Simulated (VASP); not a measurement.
Computed with PBEsol GGA, VASP's PBE PAW potentials (set 64) (plane waves; VASP 6.6.1).

VASP ran on this input.

File POSCAR:
```
AlSb
1.0
  0.0000000000   2.7952179900   2.7952179900
  2.7952179900   0.0000000000   2.7952179900
  2.7952179900   2.7952179900   0.0000000000
Al Sb
1 1
Cart
  5.5904359800   5.5904359800   5.5904359800
  1.3976089950   1.3976089950   1.3976089950
```

**KPOINTS**
```
Automatic mesh
0
Gamma
8 8 8
0 0 0
```

### INCAR
```
SYSTEM = AlSb
PREC = Accurate
ENCUT = 500
EDIFF = 1E-6
NELM = 100
ALGO = Normal
LREAL = .FALSE.
LASPH = .TRUE.
ISMEAR = 0
SIGMA = 0.05
GGA = PS
LMAXMIX = 4
LWAVE = .FALSE.
LCHARG = .FALSE.
IBRION = 2
ISIF = 3
NSW = 40
EDIFFG = -0.02
PSTRESS = 300
```

POTCAR, in this order: Al Sb (PBE.64 set). Program: vasp_std.

Unless said otherwise, spin-orbit coupling is left out, though it shifts the bands of the heavy elements here.

### Question
Estimate the energy per atom (σ→0, without the pressure–volume term) and band gap (on the k-mesh).

### Answer

* **energy per atom (σ→0)**: -3.891 eV/atom
* **band gap (on the k-mesh)**: 0.45 eV

OSZICAR:
```
...
DAV:   4    -0.800189547217E+01   -0.30306E-02   -0.30306E-02   696   0.151E+00
DAV:   5    -0.800190937050E+01   -0.13898E-04   -0.13898E-04   600   0.756E-02    0.455E+00
DAV:   6    -0.784436338827E+01    0.15755E+00   -0.12573E-01   552   0.183E+00    0.292E+00
DAV:   7    -0.778262530127E+01    0.61738E-01   -0.18390E-01   576   0.232E+00    0.605E-01
DAV:   8    -0.778269132625E+01   -0.66025E-04   -0.71093E-03   496   0.618E-01    0.870E-02
DAV:   9    -0.778271206938E+01   -0.20743E-04   -0.19636E-04   752   0.111E-01    0.481E-02
DAV:  10    -0.778271150641E+01    0.56297E-06   -0.67005E-06   584   0.168E-02
   1 F= 0.39605324E+00 E0= 0.39605324E+00  d E =0.396053E+00
```

The structure was generated: AlSb was put into the zinc blende type (F-43m), which need not be its known phase. It was relaxed first under an external pressure of 30 GPa. F and E0 in the last line of OSZICAR include the pressure–volume term, so they are enthalpies of the cell.
